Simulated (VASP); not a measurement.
**BeBr2 (space group Ibam): computed properties**

These are r2SCAN meta-GGA, VASP's PBE PAW potentials (set 64) (plane waves; VASP) values and carry that method's errors.

```yaml
space_group: Ibam (72)
cell: a = 5.7377 Å, b = 10.5929 Å, c = 5.5533 Å, α = 90.00°, β = 90.00°, γ = 90.00°
volume_per_atom: 28.13 Å³/atom
band gap (over mesh and band path): 5.99 eV
smallest direct gap (over mesh and band path): 6.21 eV
density: 3.32 g/cm³
```

Space group Ibam (No. 72); a = 5.7377 Å, b = 10.5929 Å, c = 5.5533 Å, α = β = γ = 90.00°

```json
[
 {"atom": "Be", "site": "4a", "symmetry": "222", "x": "0.0000", "y": "0.0000", "z": "0.2500"},
 {"atom": "Br", "site": "8j", "symmetry": "..m", "x": "0.2094", "y": "0.1134", "z": "0.0000"}
]
```
(The calculation used a cell of 6 atoms; values per cell refer to that cell.)

The structure comes from a computed database's BeBr2 entry (Ibam); how it stands against other phases isn't given here. It was relaxed first. Symmetry was kept, so distortions that lower it aren't found.
